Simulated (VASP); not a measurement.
**A VASP 6.6.1 single-point calculation on BeS**

INCAR

```
SIGMA = 0.02
LREAL = .FALSE.
NSW = 0
ISIF = 2
ISMEAR = -1
IBRION = -1
NBANDS = 11
NELM = 50
PREC = Accurate
GGA = PE
LCHARG = .FALSE.
LASPH = .TRUE.
LWAVE = .FALSE.
EDIFF = 1E-7
ENCUT = 35
```

KPOINTS

```
KPOINTS created by Atomic Simulation Environment
0
Gamma
10 10 10
0 0 0
```

POSCAR

```
Be S
 1.0000000000000000
     0.0000000000000000    2.3868161129000001    2.2575659388000000
     2.3868161129000001    0.0000000000000000    2.2575659388000000
     2.3868161129000001    2.3868161129000001    0.0000000000000000
 Be  S
   1   1
Cartesian
  0.0000000000000000  0.0000000000000000  0.0000000000000000
  2.3868161129000001  2.3868161129000001  2.2575659388000000
```

The recommended PBE PAW datasets give the neutral cell 8 valence electrons.

Command

```
mpirun -np 1 vasp_std
```

**Question.** How does this run end, and what does it give?

**Answer.** VASP stopped with an error.

OSZICAR

```
N       E                     dE             d eps       ncg     rms          rms(c)
```

Standard output (part)

```
POSCAR found type information on POSCAR BeS
 POSCAR found :  2 types and       2 ions
 LDA part: xc-table for (Slater+PW92), standard interpolation
 POSCAR, INCAR and KPOINTS ok, starting setup
 WAVECAR not read
 entering main loop
|     EEEEEEE  RRRRRR   RRRRRR   OOOOOOO  RRRRRR      ###     ###     ###     |
|     E        R     R  R     R  O     O  R     R     ###     ###     ###     |
|     E        R     R  R     R  O     O  R     R     ###     ###     ###     |
|     EEEEE    RRRRRR   RRRRRR   O     O  RRRRRR       #       #       #      |
|     E        R    R   R    R   O     O  R    R      ###     ###     ###     |
|     EEEEEEE  R     R  R     R  OOOOOOO  R     R     ###     ###     ###     |
|     EDDAV: Call to ZHEGV failed. Returncode = 13 2 16                       |
|       ---->  I REFUSE TO CONTINUE WITH THIS SICK JOB ... BYE!!! <----       |
```

The fault: cutoff far too low.

The VASP run behind this (2 atoms in its input) lasted 0.9 s of wall time on one MPI rank of Intel Xeon Platinum 8488C. The host was shared with other jobs, which can slow a run.
